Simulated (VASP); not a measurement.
# K3ScBr6 (P-1) in VASP: single point with PBEsol

Aim: the single point of K3ScBr6 with PBEsol.

All numbers are computed with VASP 6.6.1; they aren't measurements. Logs are shortened: lines on timing, memory, paths and dates and some standing lists are left out, and cuts for length are marked.

## Step 1: The cell of the first run

The typed cell holds 10 atoms: a = 4.140 Å, b = 8.425 Å, c = 10.566 Å, α = 91.50°, β = 112.88°, γ = 103.97°.

## Step 2: Single point, PBEsol

Contents of INCAR:

```
ALGO = Normal
EDIFF = 1E-6
ENCUT = 500
GGA = PS
GGA_COMPAT = F
ISIF = 2
ISMEAR = -1
LASPH = T
LCHARG = T
LELF = T
LREAL = F
LVHAR = T
LWAVE = F
NBANDS = 51
NELM = 120
PREC = Accurate
SIGMA = 0.03
```

Contents of KPOINTS:

```
k-points
0
Gamma
  4 4 2
```

Contents of POSCAR:

```
K3ScBr6
1.0
    4.0622960743     -0.5571108566     -0.5742403584
   -0.9620003090      8.3653650441     -0.2606663647
   -2.7855641775     -0.2808500668     10.1881658675
K Sc Br
3 1 6
Direct
    0.4710892278      0.4950313389      0.7288782374
    0.5289107722      0.5049686611      0.2711217626
    0.0000000000      0.0000000000      0.5000000000
    0.0000000000      0.0000000000      0.0000000000
    0.9162138971      0.7055730852      0.0608373665
    0.0837861029      0.2944269148      0.9391626335
    0.6688765283      0.2905570767      0.5257000070
    0.3311234717      0.7094429233      0.4742999930
    0.2811485131      0.9131477544      0.8224818922
    0.7188514869      0.0868522456      0.1775181078
```

Potentials or basis: VASP PAW PBE potentials, release 64 (K_sv, Sc_sv, Br).

Started as:

```
> cat potpaw_PBE.64/K_sv/POTCAR potpaw_PBE.64/Sc_sv/POTCAR potpaw_PBE.64/Br/POTCAR > POTCAR
> mpirun -np 1 vasp_std > vasp.out
```

OUTCAR:

```text
EDIFF = 1E-6
   ENCUT = 500
   GGA = PS
   ISIF = 2
   ISMEAR = -1
   LASPH = T
   LREAL = F
   NELM = 120
   PREC = Accurate

 ion  position               nearest neighbor table
   1  0.471  0.495  0.729-   7 3.18   7 3.18   8 3.22
   2  0.529  0.505  0.271-   8 3.18   8 3.18   7 3.22
   3  0.000  0.000  0.500-   7 3.13   8 3.13   7 3.14   8 3.14
   4  0.000  0.000  0.000-   5 2.55   6 2.55   9 2.73  10 2.73  10 2.73   9 2.73
   5  0.916  0.706  0.061-   4 2.55
   6  0.084  0.294  0.939-   4 2.55
   7  0.669  0.291  0.526-   3 3.13   3 3.14   1 3.18   1 3.18   2 3.22
   8  0.331  0.709  0.474-   3 3.13   3 3.14   2 3.18   2 3.18   1 3.22
   9  0.281  0.913  0.822-   4 2.73   4 2.73
  10  0.719  0.087  0.178-   4 2.73   4 2.73

  LATTYP: Found a triclinic cell.
 ALAT       =     8.4245310771
 B/A-ratio  =     0.4914617751
 C/A-ratio  =     1.1554902897
 COS(alpha) =     0.0032899033
 COS(beta)  =     0.1310122682
 COS(gamma) =     0.2413586208

  Lattice vectors:

 A1 = (   0.9620003090,  -8.3653650441,   0.2606663647)
 A2 = (   4.0622960743,  -0.5571108566,  -0.5742403584)
 A3 = (   1.2767318968,  -0.8379609234,   9.6139255091)

Analysis of symmetry for initial positions (statically):
=====================================================================
 Subroutine PRICEL returns:
 Original cell was already a primitive cell.

 Routine SETGRP: Setting up the symmetry group for a
 triclinic supercell.

 Subroutine GETGRP returns: Found  2 space group operations
 (whereof  2 operations were pure point group operations)
 out of a pool of  2 trial point group operations.

The static configuration has the point symmetry S_2 .

Analysis of symmetry for dynamics (positions and initial velocities):
=====================================================================
 Subroutine PRICEL returns:
 Original cell was already a primitive cell.

 Routine SETGRP: Setting up the symmetry group for a
 triclinic supercell.

 Subroutine GETGRP returns: Found  2 space group operations
 (whereof  2 operations were pure point group operations)
 out of a pool of  2 trial point group operations.

The dynamic configuration has the point symmetry S_2 .

 Subroutine INISYM returns: Found  2 space group operations
 (whereof  2 operations are pure point group operations),
 and found     1 'primitive' translations

----------------------------------------------------------------------------------------

                                     Primitive cell

  volume of cell :     326.5218

  direct lattice vectors                    reciprocal lattice vectors
     4.062296074 -0.557110857 -0.574240358     0.260792714  0.032240175  0.072192533
    -0.962000309  8.365365044 -0.260666365     0.017876946  0.121853295  0.008246812
    -2.785564177 -0.280850067 10.188165868     0.015156567  0.004934810  0.102433112

  length of vectors
     4.140334997  8.424531077 10.565839687     0.272514275  0.123433466  0.103665888

  position of ions in fractional coordinates (direct lattice)
     0.471089228  0.495031339  0.728878237
     0.528910772  0.504968661  0.271121763
     0.000000000  0.000000000  0.500000000
     0.000000000  0.000000000  0.000000000
     0.916213897  0.705573085  0.060837367
     0.083786103  0.294426915  0.939162633
     0.668876528  0.290557077  0.525700007
     0.331123472  0.709442923  0.474299993
     0.281148513  0.913147754  0.822481892
     0.718851487  0.086852246  0.177518108

  ion indices of the primitive-cell ions
   primitive index   ion index
                 1           1
                 2           2
                 3           3
                 4           4
                 5           5
                 6           6
                 7           7
                 8           8
                 9           9
                10          10

----------------------------------------------------------------------------------------

 KPOINTS: k-points

Automatic generation of k-mesh.
 Grid dimensions read from file:
 generate k-points for:    4    4    2

 Generating k-lattice:

  Cartesian coordinates                     Fractional coordinates (reciprocal lattice)
     0.065198178  0.008060044  0.018048133     0.250000000  0.000000000  0.000000000
     0.004469236  0.030463324  0.002061703    -0.000000000  0.250000000  0.000000000
     0.007578284  0.002467405  0.051216556    -0.000000000  0.000000000  0.500000000

  Length of vectors
     0.068128569  0.030858367  0.051832944

  Shift w.r.t. Gamma in fractional coordinates (k-lattice)
     0.000000000  0.000000000  0.000000000

 Subroutine IBZKPT returns following result:
 ===========================================

 Found     20 irreducible k-points:

 Following reciprocal coordinates:
            Coordinates               Weight
  0.000000  0.000000  0.000000      1.000000
  0.250000 -0.000000  0.000000      2.000000
  0.500000 -0.000000  0.000000      1.000000
 -0.000000  0.250000  0.000000      2.000000
  0.250000  0.250000  0.000000      2.000000
  0.500000  0.250000  0.000000      2.000000
[... 12 lines left out ...]
  0.250000  0.500000  0.500000      2.000000
  0.500000  0.500000  0.500000      1.000000
   k-points           NKPTS =     20   k-points in BZ     NKDIM =     20   number of bands    NBANDS=     51
   number of dos      NEDOS =    301   number of ions     NIONS =     10
   total plane-waves  NPLWV = 153600
   dimension x,y,z NGX =    30 NGY =   64 NGZ =   80
   dimension x,y,z NGXF=    60 NGYF=  128 NGZF=  160
   ions per type =               3   1   6
   NGX,Y,Z   is equivalent  to a cutoff of  12.05, 12.63, 12.59 a.u.
   NGXF,Y,Z  is equivalent  to a cutoff of  24.09, 25.26, 25.17 a.u.
 SYSTEM =  unknown system
   PREC   = accura    normal or accurate (medium, high low for compatibility)
   ISTART =      0    job   : 0-new  1-cont  2-samecut
   ICHARG =      2    charge: 1-file 2-atom 10-const
   ISPIN  =      1    spin polarized calculation?
   LNONCOLLINEAR =      F non collinear calculations
   LSORBIT =      F    spin-orbit coupling
   LASPH  =      T    aspherical Exc in radial PAW
   ENCUT  =  500.0 eV  36.75 Ry    6.06 a.u.   7.55 15.36 19.26*2*pi/ulx,y,z
   NELM   =    120;   NELMIN=  2; NELMDL= -5     # of ELM steps
   EDIFF  = 0.1E-05   stopping-criterion for ELM
   LREAL  =      F    real-space projection
   EDIFFG = 0.1E-04   stopping-criterion for IOM
   NSW    =      0    number of steps for IOM
   IBRION =     -1    ionic relax: 0-MD 1-quasi-New 2-CG
   NFREE  =      0    steps in history (QN), initial steepest desc. (CG)
   ISIF   =      2    stress and relaxation
   ISYM   =      2    0-nonsym 1-usesym 2-fastsym
   POTIM  = 0.5000    time-step for ionic-motion
   TEBEG  =    0.0;   TEEND  =   0.0 temperature during run
   PSTRESS=    0.0 pullay stress
   NELECT =      80.0000    total number of electrons
   NUPDOWN=      -1.0000    fix difference up-down
   EMIN   =  10.00;   EMAX   =-10.00  energy-range for DOS
   EFERMI =   0.00;   METHOD = LEGACY
   ISMEAR =    -1;   SIGMA  =   0.03  broadening in eV -4-tet -1-fermi 0-gaus
   EFERMI_NEDOS =   21; number of points for ismear=-14 and -15
   IALGO  =     38    algorithm
   IMIX   =      4    mixing-type and parameters
     AMIX     =   0.40;   BMIX     =  1.00
     AMIX_MAG =   1.60;   BMIX_MAG =  1.00
  volume/ion in A,a.u.               =      32.65       220.35
  Fermi-wavevector in a.u.,A,eV,Ry     =   1.024395  1.935826 14.277749  1.049385
  Thomas-Fermi vector in A             =   2.158180
   LORBIT       =      0    0 simple, 1 ext, 2 COOP (PROOUT), +10 PAW based schemes
   GGA     = PS    functional components
   LHFCALC =     F    Hartree Fock is set to
   AEXX    =    0.0000 exact exchange contribution
   IVDW    =     0    specifies the selected vdW correction
   LEPSILON=     F    determine dielectric tensor
   LRPA    =     F    only Hartree local field effects (RPA)
 non-spin polarized calculation
  energy-cutoff  :      500.00
  volume of cell :      326.52
 maximum number of plane-waves:      8334
   NGX = 15   NGY = 31   NGZ = 39

 number of electron      80.0000003 magnetization

 Free energy of the ion-electron system (eV)
  ---------------------------------------------------
  ext. energy  EPLUGINS =         0.00000000
  ---------------------------------------------------
  free energy    TOTEN  =       -37.96185386 eV

  energy without entropy =      -37.96185386  energy(sigma->0) =      -37.96185386

 E-fermi :   0.3921     XC(G=0):  -8.0161

 val. band max:       -0.3730308565   @ k =   0.0000   0.0000   0.0000
 cond. band min:       1.4282434801   @ k =  -0.0000   0.5000   0.0000
 fundamental gap:      1.8012743366
 Fermi energy:         0.3921477041

 k-point     1 :       0.0000    0.0000    0.0000
  band No.  band energies     occupation
      1     -49.8871      2.00000
      2     -28.7317      2.00000
      3     -28.7303      2.00000
      4     -28.6465      2.00000
      5     -28.5718      2.00000
      6     -28.5094      2.00000
[... 43 lines left out ...]
     50       6.0521      0.00000
     51       6.4483      0.00000

 k-point     2 :       0.2500   -0.0000    0.0000
  band No.  band energies     occupation
      1     -49.8865      2.00000
      2     -28.7275      2.00000
      3     -28.7267      2.00000
      4     -28.6430      2.00000
      5     -28.5863      2.00000
      6     -28.5086      2.00000
[... 43 lines left out ...]
     50       6.3116      0.00000
     51       6.6336      0.00000

 k-point     3 :       0.5000   -0.0000    0.0000
  band No.  band energies     occupation
      1     -49.8860      2.00000
      2     -28.7232      2.00000
      3     -28.7232      2.00000
      4     -28.6395      2.00000
      5     -28.6007      2.00000
      6     -28.5078      2.00000
[... 907 lines left out ...]
     50       6.2870      0.00000
     51       6.6839      0.00000

 k-point    20 :       0.5000    0.5000    0.5000
  band No.  band energies     occupation
      1     -49.8860      2.00000
      2     -28.7232      2.00000
      3     -28.7232      2.00000
      4     -28.6395      2.00000
      5     -28.6007      2.00000
      6     -28.5078      2.00000
[... 43 lines left out ...]
     50       6.3423      0.00000
     51       6.5443      0.00000

------------------------ aborting loop because EDIFF is reached ----------------------------------------

  FORCE on cell =-STRESS in cart. coord.  units (eV):
  Direction    XX          YY          ZZ          XY          YZ          ZX
  --------------------------------------------------------------------------------------
  -------------------------------------------------------------------------------------
  Total        0.1451310      0.2725575      0.1611446     -0.0058667     -0.0226593     -0.0214318
  in kB        0.7121289      1.3373849      0.7907043     -0.0287865     -0.1111846     -0.1051614
  external PRESSURE =       0.9467394 kB  Pullay stress =       0.0000000 kB

 VOLUME and BASIS-vectors are now :
 -----------------------------------------------------------------------------
  energy-cutoff  :      500.00
  volume of cell :      326.52
      direct lattice vectors                 reciprocal lattice vectors
     4.062296074 -0.557110857 -0.574240358     0.260792714  0.032240175  0.072192533
    -0.962000309  8.365365044 -0.260666365     0.017876946  0.121853295  0.008246812
    -2.785564177 -0.280850067 10.188165868     0.015156567  0.004934810  0.102433112

 POSITION                                       TOTAL-FORCE (eV/Angst)
 -----------------------------------------------------------------------------------
     -0.59285      3.67396      7.02638         0.002681      0.007822      0.007440
      0.90759      3.85344      2.32688        -0.002681     -0.007822     -0.007440
     -1.39278     -0.14043      5.09408         0.000000      0.000000      0.000000
      0.00000      0.00000      0.00000        -0.000000      0.000000      0.000000
      2.87370      5.37486     -0.09022        -0.003600     -0.012914     -0.000131
     -2.55897      2.15255      9.44348         0.003600      0.012914      0.000131
      0.97329      1.91033      4.89608        -0.001951      0.000183     -0.005927
     -0.65856      5.61707      4.45717         0.001951     -0.000183      0.005927
     -2.02742      7.25119      7.98011        -0.001619     -0.010023     -0.009974
      2.34215      0.27621      1.37315         0.001619      0.010023      0.009974
 -----------------------------------------------------------------------------------
    total drift:                                0.000000     -0.000000     -0.000000

  FREE ENERGIE OF THE ION-ELECTRON SYSTEM (eV)
  ---------------------------------------------------
  free  energy   TOTEN  =       -37.9618538625 eV

  energy  without entropy=      -37.9618538625  energy(sigma->0) =      -37.96185386
```

Run time: 6.7 min. Hardware: 1 thread of Intel Xeon 8481C, shared host; peak memory 0.57 GiB.

What came out:

| Quantity | Value |
| --- | --- |
| Free energy | -37.9619 eV |
| Pressure | 0.1 GPa |
| Largest force | 0.014 eV/Å |
| Band gap on the k mesh | 1.80 eV |

Forces on the atoms (eV/Å):
```
K    0.003  0.008  0.007
K   -0.003 -0.008 -0.007
K    0.000  0.000  0.000
Sc   0.000  0.000  0.000
Br  -0.004 -0.013  0.000
Br   0.004  0.013  0.000
Br  -0.002  0.000 -0.006
Br   0.002  0.000  0.006
Br  -0.002 -0.010 -0.010
Br   0.002  0.010  0.010
```

Levels at points of the mesh, in eV from the valence-band top:
```tsv
k point	band 37	band 38	band 39	band 40	band 41	band 42	band 43	band 44
(0.00, 0.00, 0.00)	-0.53	-0.31	-0.20	0.00	1.80	2.54	2.64	3.60
(0.50, 0.00, 0.00)	-0.69	-0.59	-0.54	-0.45	2.33	2.37	2.53	3.46
(0.00, 0.50, 0.00)	-0.60	-0.49	-0.19	-0.13	1.80	2.62	2.65	3.61
(0.50, 0.50, 0.00)	-0.69	-0.57	-0.55	-0.44	2.33	2.37	2.53	3.46
(0.00, 0.00, 0.50)	-0.58	-0.30	-0.20	0.00	1.81	2.54	2.64	3.62
(0.50, 0.00, 0.50)	-0.68	-0.63	-0.53	-0.49	2.33	2.36	2.55	3.49
(0.00, 0.50, 0.50)	-0.55	-0.54	-0.19	-0.13	1.81	2.62	2.63	3.61
(0.50, 0.50, 0.50)	-0.68	-0.63	-0.54	-0.48	2.33	2.36	2.54	3.49
```

Caveat: the PAW data sets were made with another functional, which shifts forces and pressure a little. A k mesh can miss the band edges.
